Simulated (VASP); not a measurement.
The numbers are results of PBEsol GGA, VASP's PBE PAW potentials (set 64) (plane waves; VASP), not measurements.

Input for VASP

INCAR:
```
ALGO=Normal
EDIFF=1E-6
EDIFFG=-0.02
ENCUT=400
GGA=PS
IBRION=2
ISIF=3
ISMEAR=0
LASPH=.True.
LCHARG=.False.
LMAXMIX=4
LREAL=.False.
LWAVE=.False.
NELM=100
NSW=60
PREC=Accurate
SIGMA=0.05
SYSTEM=BaS3
```

**KPOINTS**
```
Automatic mesh
0
G
3 3 5
```

### POSCAR
```
BaS3
1
    6.8231389991     0.0000000000    -0.0000000000
    0.0000000000     6.8231389991     0.0000000000
   -0.0000000000     0.0000000000     4.1337926416
Ba S
2 6
Direct
  1.0000000000   0.0000000000   1.0000000000
  0.5000000000   0.5000000000   0.0000000000
  0.0000000000   0.5000000000   0.2045892132
  0.5000000000   0.0000000000   0.7954107868
  0.1805457085   0.3194542915   0.4777421241
  0.6805457085   0.1805457085   0.5222578759
  0.3194542915   0.8194542915   0.5222578759
  0.8194542915   0.6805457085   0.4777421241
```

POTCAR, in this order: Ba_sv S (PBE.64 set). Program: vasp_std.

Unless said otherwise, spin-orbit coupling is left out, though it shifts the bands of the heavy elements here.

Predict the energy per atom (σ→0), volume per atom, band gap (on the k-mesh).

```yaml
energy per atom (σ→0): -477.9 kJ/mol of atoms
band gap (on the k-mesh): 1.32 eV
volume_per_atom: 24.01 Å³/atom
```

### OSZICAR
```
...
       N       E                     dE             d eps       ncg     rms          rms(c)
DAV:   1    -0.396222319164E+02   -0.30662E-03   -0.15336E-02   596   0.566E-01    0.909E-02
DAV:   2    -0.396221635342E+02    0.68382E-04   -0.77358E-04   744   0.133E-01    0.462E-02
DAV:   3    -0.396221334290E+02    0.30105E-04   -0.44332E-05   763   0.320E-02    0.276E-02
DAV:   4    -0.396221217153E+02    0.11714E-04   -0.25947E-05   780   0.238E-02    0.873E-03
DAV:   5    -0.396221205200E+02    0.11953E-05   -0.18560E-06   417   0.693E-03    0.261E-03
DAV:   6    -0.396221201600E+02    0.36000E-06   -0.37519E-07   306   0.308E-03
   9 F= -.39622120E+02 E0= -.39622120E+02  d E =-.193922E-03
```

The compound is BaS3 in the sg113 structure. This run relaxes it. Symmetry was kept, so distortions that lower it aren't found. The start is the result of an earlier pass.
